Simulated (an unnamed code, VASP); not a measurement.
# Te2Pd in two plane-wave programs, part 2 of 2

Wanted: the spread between two codes on one cell, functional and k mesh. Of the first pair: The structure shown is the start of the unnamed-code relaxation below; VASP solves that cell, so the two are compared at the walk's first step.

VASP 6.6.1 and the unnamed code.

So far: The structure; the unnamed code: relaxation, PBEsol; VASP: single point, PBEsol, start cell, pair 1.

### 3. VASP: single point, PBEsol, start cell, pair 1 (continued)

Level of this step: PBEsol; plane waves and PAW (Pd, Te) (VASP).

Numbers of over 12 decimals in the logs are rounded to 6 here.

Parts of OUTCAR (step 3):

```text
ion  position               nearest neighbor table
   1  0.000  0.000  0.317-   3 2.87   2 2.87   3 2.87   2 2.87   3 2.87   2 2.87
   2  0.333  0.667  0.372-   1 2.87   1 2.87   1 2.87
   3  0.667  0.333  0.262-   1 2.87   1 2.87   1 2.87

  LATTYP: Found a hexagonal cell.
 ALAT       =     4.0180000000
 C/A-ratio  =     7.6055851170

 Subroutine GETGRP returns: Found 12 space group operations
 (whereof  6 operations were pure point group operations)

The static configuration has the point symmetry C_3v.
 The point group associated with its full space group is D_3d.

 Found      7 irreducible k-points:

   k-points           NKPTS =      7   k-points in BZ     NKDIM =      7   number of bands    NBANDS=     17

   dimension x,y,z NGX =    28 NGY =   28 NGZ =  200
   dimension x,y,z NGXF=    56 NGYF=   56 NGZF=  400

   ENCUT  =  400.0 eV  29.40 Ry    5.42 a.u.   6.55  6.55 49.83*2*pi/ulx,y,z

   NELECT =      22.0000    total number of electrons

 k-points in reciprocal lattice and weights: Automatic mesh
   0.00000000  0.00000000  0.00000000       0.028
   0.16666667  0.00000000  0.00000000       0.167
   0.33333333  0.00000000  0.00000000       0.167
   0.50000000 -0.00000000  0.00000000       0.083
   0.16666667  0.16666667  0.00000000       0.167
   0.33333333  0.16666667  0.00000000       0.333
   0.33333333  0.33333333  0.00000000       0.056

 dipolmoment           0.000000      0.000000      0.000013 electrons x Angstroem

 average (electrostatic) potential at core
       1 -83.3797       2 -96.9317       3 -96.9317

 E-fermi :  -2.4778

 k-point     1 :       0.0000    0.0000    0.0000
  band No.  band energies     occupation
    ...
      5      -6.2691      2.00000
      6      -5.3211      2.00000
      7      -5.3211      2.00000
      8      -4.7133      2.00000
      9      -3.7541      2.00000
     10      -2.2735      0.00007
     11      -2.2735      0.00007
     12      -1.1529      0.00000
     13      -1.1529      0.00000
     14       1.1375      0.00000
    ...

 k-point     2 :       0.1667    0.0000    0.0000
  band No.  band energies     occupation
    ...
      7      -5.3440      2.00000
      8      -4.8825      2.00000
      9      -3.4752      2.00000
     10      -3.2472      2.00000
     11      -2.5545      1.95775
     12      -2.3062      0.00038
     13      -1.3707      0.00000
     14       1.7439      0.00000
     15       2.0978      0.00000
     16       2.4876      0.00000
    ...

 k-point     3 :       0.3333    0.0000    0.0000
  band No.  band energies     occupation
    ...
      7      -5.2036      2.00000
      8      -5.0716      2.00000
      9      -4.4976      2.00000
     10      -3.9114      2.00000
     11      -3.2696      2.00000
     12      -2.2503      0.00002
     13      -1.5548      0.00000
     14       1.2563      0.00000
     15       2.4425      0.00000
     16       2.8714      0.00000
    ...

  Total       -5.6251723     -5.6251721     -6.9672360      0.0000000      0.0000000      0.0000000
  in kB      -21.0937290    -21.0937281    -26.1263085      0.0000000      0.0000000      0.0000000
  external PRESSURE =     -22.7712552 kB  Pullay stress =       0.0000000 kB

  energy-cutoff  :      400.00
  volume of cell :      427.26
      direct lattice vectors                 reciprocal lattice vectors
     4.018000000  0.000000000  0.000000000     0.248880040  0.143690961  0.000000000
    -2.009000000  3.479690000  0.000000000     0.000000000  0.287381922  0.000000000
     0.000000000  0.000000000 30.559241000     0.000000000  0.000000000  0.032723326

 POSITION                                       TOTAL-FORCE (eV/Angst)
 -----------------------------------------------------------------------------------
      0.00000      0.00000      9.68981         0.000000     -0.000000      0.000000
     -0.00000      2.31979     11.37962        -0.000000     -0.000000     -2.045312
      2.00900      1.15990      8.00000         0.000000      0.000000      2.045312
 -----------------------------------------------------------------------------------
    total drift:                                0.000000      0.000000      0.000189

  FREE ENERGIE OF THE ION-ELECTRON SYSTEM (eV)
  ---------------------------------------------------
  free  energy   TOTEN  =       -12.7502090960 eV

  energy  without entropy=      -12.7431663970  energy(sigma->0) =      -12.74668775

 vacuum level on the upper side and lower side of the slab         2.133         2.133

 total charge
# of ion       s       p       d       tot
------------------------------------------
    1        0.392   0.406   8.371   9.170
    2        1.398   1.819   0.024   3.240
    3        1.398   1.819   0.024   3.240
--------------------------------------------------
tot          3.187   4.044   8.420  15.651

[... 3 further parts left out ...]
```

### 4. Comparison

Known differences besides the potentials themselves: the unnamed code cuts the interaction across the vacuum, VASP repeats the sheet with a dipole correction (LDIPOL); the data sets hold 50 valence electrons in the unnamed code (on its default PAW (the set named soft_2) files) and 22 in VASP; the cutoff is 420 eV in the unnamed code and 400 eV in VASP; the unnamed code makes its cores anew for this functional, VASP keeps those of its PBE data sets. Total energies have different zeros and are not compared.

Forces (eV/Å; atoms numbered as in POSCAR):

```csv
atom,"unnamed code x, y, z","VASP x, y, z"
Pd1,"0.000, 0.000, 0.000","0.000, 0.000, 0.000"
Te2,"0.000, 0.000, -2.044","0.000, 0.000, -2.045"
Te3,"0.000, 0.000, 2.044","0.000, 0.000, 2.045"
```

The forces differ by 0.7 meV/Å r.m.s., which is 0.1 % of the r.m.s. force of 0.964 eV/Å (both taken over all components). Where the cell holds vacuum, a pressure given here is an average over it and none of the material.

### 5. The unnamed code: relaxation, PBEsol

This run makes the geometry at which the two programs are then compared.

The structure compared here is the end of the unnamed-code relaxation.

This is the run of step 2 again, met here at its other cell.

### 6. VASP: single point, PBEsol, relaxed cell, pair 2

The same cell, functional, mesh and smearing now go to VASP, with its own data sets.

INCAR

```
SYSTEM = Te2Pd
PREC = Accurate
ENCUT = 400
EDIFF = 1E-06
NELM = 120
ISMEAR = -1
SIGMA = 0.02
LREAL = .FALSE.
ALGO = Normal
GGA = PS
NBANDS = 17
LASPH = .TRUE.
LORBIT = 11
LWAVE = .FALSE.
LCHARG = .FALSE.
ISIF = 2
LDIPOL = .TRUE.
IDIPOL = 3
DIPOL = 0.5 0.5 0.317
LVHAR = .TRUE.
GGA_COMPAT = .FALSE.
EFERMI = MIDGAP
NELMDL = -8
```

POSCAR

```
Te2Pd
1.0
    3.9699291980      0.0000000000      0.0000000000
   -1.9849645990      3.4380595367      0.0000000000
    0.0000000000      0.0000000000     30.5592409806
Pd Te
1 2
Direct
    0.0000000000      0.0000000000      0.3170828180
    0.3333333333      0.6666666667      0.3616169872
    0.6666666667      0.3333333333      0.2725486488
```

KPOINTS

```
Automatic mesh
0
Gamma
6 6 1
0 0 0
```

PAW data sets: Pd and Te (PBE family, release 64).

On the command line:

```console
$ mpirun -np 1 vasp_std
```

The program printed:

```text
[banner, memory and clock lines left out]
running    1 mpi-ranks, on    1 nodes
[...]
[... a notice as in an earlier step ...]

 LDA part: xc-table for (Slater+PW92), standard interpolation
 POSCAR, INCAR and KPOINTS ok, starting setup
[...]
entering main loop
       N       E                     dE             d eps       ncg     rms          rms(c)
DAV:   1     0.145333765302E+03    0.14533E+03   -0.55827E+03   238   0.708E+02
DAV:   2     0.557169303629E+00   -0.14478E+03   -0.13614E+03   350   0.148E+02
DAV:   3    -0.137976427930E+02   -0.14355E+02   -0.14207E+02   284   0.568E+01
DAV:   4    -0.141301507090E+02   -0.33251E+00   -0.33211E+00   370   0.100E+01
[...]
DAV:  23    -0.136295657591E+02   -0.39584E-05   -0.80358E-08   236   0.144E-03    0.529E-04
DAV:  24    -0.136295672897E+02   -0.15307E-05   -0.34362E-08   253   0.585E-04    0.154E-03
DAV:  25    -0.136295679443E+02   -0.65455E-06   -0.41319E-09   263   0.264E-04
   1 F= -.13629568E+02 E0= -.13629568E+02  d E =-.882290E-06
```

OUTCAR, selected parts (step 6):

```text
  Total       -0.0325590     -0.0325590     -0.0561151      0.0000000      0.0000000      0.0000000
  in kB       -0.1250670     -0.1250670     -0.2155518      0.0000000      0.0000000      0.0000000
  external PRESSURE =      -0.1552286 kB  Pullay stress =       0.0000000 kB

 POSITION                                       TOTAL-FORCE (eV/Angst)
 -----------------------------------------------------------------------------------
      0.00000      0.00000      9.68981         0.000000      0.000000      0.000000
     -0.00000      2.29204     11.05074        -0.000000      0.000000     -0.001459
      1.98496      1.14602      8.32888         0.000000     -0.000000      0.001459
 -----------------------------------------------------------------------------------
    total drift:                                0.000000     -0.000000      0.000165

  FREE ENERGIE OF THE ION-ELECTRON SYSTEM (eV)
  ---------------------------------------------------
  free  energy   TOTEN  =       -13.6295679443 eV

  energy  without entropy=      -13.6295670620  energy(sigma->0) =      -13.62956750

[... 1 part as in an earlier step ...]

[... 2 further parts left out ...]
[key lines of the parts left out:]
E-fermi :  -2.1816
```

### 7. Differences

What differs besides the data sets and the points named for the pairs above, as far as they apply: the data sets hold 50 valence electrons in the unnamed code (on its default PAW (the set named soft_2) files) and 22 in VASP. Total energies have different zeros and are not compared.

Compared:

```csv
quantity,unnamed code,VASP,difference
gap on the k mesh (eV),0.470,0.466,+0.005
```

The largest component of a force difference here is 2 meV/Å. A gap on the mesh is an upper bound, since the band edges may lie between its points. Where the cell holds vacuum, a pressure given here is an average over it and none of the material.

### 8. What came out

```yaml
r_m_s_force_difference_single_point_pbesol_start_cell_pair_1: 0.074 % of the r.m.s. force
difference_in_gap_on_the_k_mesh_single_point_pbesol_relaxed_cell_pair_2: 0.0050 eV
```

In words: The difference in gap on the k mesh is 0.0050 eV (single point, PBEsol, relaxed cell, pair 2), within the 0.08 eV picked in this series as the mark of a large difference. The data sets hold unlike numbers of valence electrons (50 in the unnamed code and 22 in VASP), so part of the differences may come from the potentials. Such differences can come from data sets, numerical settings and the points named under the comparisons, not from the functional's error against experiment.

[Lines on the potential files, build, host, timing and source positions are cut from VASP's logs without a mark.]

[Logs are printed without paths, hosts, clocks, repeated set-up lines and the standing remarks that a program may print on its own settings, such as how far it seeks lower states.]

[Hosts, paths, dates, database ids (printed as entryN), source tags and the programs' standing remarks are cut or masked in the printed files.]

[VASP runs that did not converge can be left out without a line of their own.]
